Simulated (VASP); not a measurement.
Level of theory: LDA (Ceperley-Alder, Perdew-Zunger), VASP's LDA PAW potentials (set 64) (plane waves; VASP).

VASP ran on this input.

INCAR:
```
# general
SYSTEM =Ag
PREC   =Accurate
ENCUT  =520   # plane-wave cut-off (eV)
LREAL  =F   # projection in real space or not
LASPH  =T
ICHARG =11

# electronic loop
EDIFF  =1E-7   # SCF stop (eV)
NELM   =100   # most electronic steps
ALGO   =Normal   # blocked Davidson
LMAXMIX=4

# smearing
ISMEAR =0   # Gaussian
SIGMA  =0.05   # width (eV)

# output
LWAVE  =F
LCHARG =F
LORBIT =11
```

KPOINTS:
```
k-points along high-symmetry lines
15
Line-mode
Reciprocal
  0.000000   0.000000   0.000000 ! GAMMA
  0.500000   0.000000   0.500000 ! X

  0.500000   0.000000   0.500000 ! X
  0.625000   0.250000   0.625000 ! U

  0.375000   0.375000   0.750000 ! K
  0.000000   0.000000   0.000000 ! GAMMA

  0.000000   0.000000   0.000000 ! GAMMA
  0.500000   0.500000   0.500000 ! L

  0.500000   0.500000   0.500000 ! L
  0.500000   0.250000   0.750000 ! W

  0.500000   0.250000   0.750000 ! W
  0.500000   0.000000   0.500000 ! X
```

POSCAR:
```
Ag
2.8298530
  0.0000000000   0.7071068936   0.7071068936
  0.7071068936   0.0000000000   0.7071068936
  0.7071068936   0.7071068936   0.0000000000
Ag
1
Cartesian
  0.0000000000   0.0000000000   0.0000000000
```

POTCAR, in this order: Ag (LDA.64 set). Program: vasp_std. Read from the step before: CHGCAR.

The run wrote:

OSZICAR:
```
       N       E                     dE             d eps       ncg     rms          rms(c)
DAV:   1     0.466560630696E+02    0.46656E+02   -0.57923E+03  1652   0.111E+03
DAV:   2    -0.388865780373E+01   -0.50545E+02   -0.48208E+02  1688   0.216E+02
DAV:   3    -0.427976062176E+01   -0.39110E+00   -0.39101E+00  1929   0.230E+01
DAV:   4    -0.428071458018E+01   -0.95396E-03   -0.95394E-03  1815   0.989E-01
DAV:   5    -0.428072173767E+01   -0.71575E-05   -0.71582E-05  1852   0.770E-02
DAV:   6    -0.428072181594E+01   -0.78267E-07   -0.77587E-07  1815   0.646E-03
   1 F= -.42807218E+01 E0= -.42805168E+01  d E =-.410128E-03
```

### OUTCAR
```
 val. band max:       10.1825030708   @ k =   0.4643   0.0000   0.4643

 cond. band min:      10.2476399913   @ k =   0.5000   0.4107   0.5893



 k-point     1 :       0.0000    0.0000    0.0000
  band No.  band energies     occupation
      1       0.7545      2.00000
      2       4.0401      2.00000
      3       4.0401      2.00000
      4       4.0401      2.00000
      5       5.2163      2.00000
      6       5.2163      2.00000
      7      25.1871      0.00000
      8      29.0637      0.00000
      9      29.0637      0.00000

 k-point     2 :       0.0357    0.0000    0.0357
  band No.  band energies     occupation
      1       0.8109      2.00000
      2       4.0159      2.00000
      3       4.0618      2.00000
      4       4.0618      2.00000
      5       5.1917      2.00000
      6       5.2265      2.00000
      7      25.2192      0.00000
      8      28.8310      0.00000
      9      28.9570      0.00000

 k-point     3 :       0.0714    0.0000    0.0714
  band No.  band energies     occupation
      1       0.9780      2.00000
      2       3.9451      2.00000
      3       4.1265      2.00000
      4       4.1265      2.00000
      5       5.1214      2.00000
      6       5.2566      2.00000
      7      25.3123      0.00000
      8      28.2840      0.00000
      9      28.6199      0.00000

 k-point     4 :       0.1071    0.0000    0.1071
  band No.  band energies     occupation
      1       1.2484      2.00000
      2       3.8328      2.00000
      3       4.2331      2.00000
      4       4.2331      2.00000
      5       5.0160      2.00000
      6       5.3054      2.00000
      7      25.4574      0.00000
      8      27.6519      0.00000
      9      28.0317      0.00000

 k-point     5 :       0.1429    0.0000    0.1429
  band No.  band energies     occupation
      1       1.6060      2.00000
      2       3.6867      2.00000
      3       4.3795      2.00000
      4       4.3795      2.00000
...
```

The density is held fixed in this step and the k-points lie on lines instead of a mesh that samples the whole zone, so its total energy and stress have no physical meaning. Silver is a metal: the "val. band max" and "cond. band min" are only the highest filled and lowest empty levels among the k-points on these lines, not the edges of a gap.

The crystal is elemental Ag in the fcc structure. It was relaxed first, which changed the volume by -6 %.
